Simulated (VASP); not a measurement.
Crystal: TiSe.

```
Ti Se
1.0
     3.40340    0.00000    0.00000
     0.00000    3.40340    0.00000
     0.00000    0.00000    3.40340
Ti Se
1 1
Direct
  0.00000 0.00000 0.00000
  0.50000 0.50000 0.50000
```

The cell comes from a database or a generator and needn't be the stable form of this composition.

Base run:

```yaml
Program: VASP 6.6.1
Functional: PBE
Potentials_or_basis: VASP PAW PBE potentials, release 64 (Ti_sv, Se)
Cutoff: 520 eV
k_mesh: 6 × 6 × 6
Occupations: gaussian, width 0.05 eV
Spin: collinear spin, ferromagnetic start
Starting_moments: "[1.0, 0.0] μB"
Fixed_moment: 2 μB
```

Its results: pressure -8.4 GPa; net moment 2.00 μB per cell.

Q: The run is repeated on the same cell with these changes: fixed moment from 2 μB to none; further incar settings from ALGO = Fast; EDIFF = 1e-06; NBANDS = 20 to ALGO = Normal; EDIFF = 1e-06; NBANDS = 20. What comes out?

A: Pressure -14.0 GPa; net moment 0.00 μB per cell.

Caveats: the total moment is fixed, so each spin has its own Fermi level (some runs).

Time and hardware: of two timed runs behind this (PBE single point; inputs of 2 atoms), the shorter took 21 s of wall time and the longer 26 s, on one MPI rank of AMD EPYC 9R45 (Zen 5). Launch command: `mpirun -np 1 vasp_std > vasp.out`. The hosts were shared, so the times are rough.
